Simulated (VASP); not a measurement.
GW runs with VASP on SrS (rock salt), on PBE orbitals with a Kohn-Sham gap of 2.48 eV on the mesh.

```cif
data_SSr
_chemical_formula_sum 'Sr1 S1'
_space_group_name_H-M_alt 'P 1'
_space_group_IT_number 1
_cell_length_a 4.25678
_cell_length_b 4.25678
_cell_length_c 4.25678
_cell_angle_alpha 60.000
_cell_angle_beta 60.000
_cell_angle_gamma 60.000
loop_
_space_group_symop_operation_xyz
  'x, y, z'
loop_
_atom_site_label
_atom_site_type_symbol
_atom_site_fract_x
_atom_site_fract_y
_atom_site_fract_z
_atom_site_occupancy
Sr1 Sr 0.00000 0.00000 0.00000 1
S1 S 0.50000 0.50000 0.50000 1
```

Numerical set-up: PREC = Normal, 500 eV cut-off, 4×4×4 Γ-centred mesh, Gaussian smearing of 0.010 eV, potentials Sr_sv_GW S_GW.

The mesh is coarse and the basis finite, so the quasiparticle values are not converged.

| run | level | NBANDS | ENCUTGW (eV) | QP gap (eV) | smallest direct QP gap (eV) |
|---|---|---|---|---|---|
| run 1 | G0W0@PBE, 1 step(s) | 64 | 150 | 3.82 | 4.36 |
| run 2 | G0W0@PBE, 1 step(s) | 160 | 200 | (withheld) | (withheld) |

Q: What belongs in the gaps?

A: 
- run 2, QP gap (eV): 3.96
- run 2, smallest direct QP gap (eV): 4.47

Left out are failed runs and those that VASP or the mesh makes unfit.

The compound is SrS in the rock salt structure. The cell was not relaxed at this level.
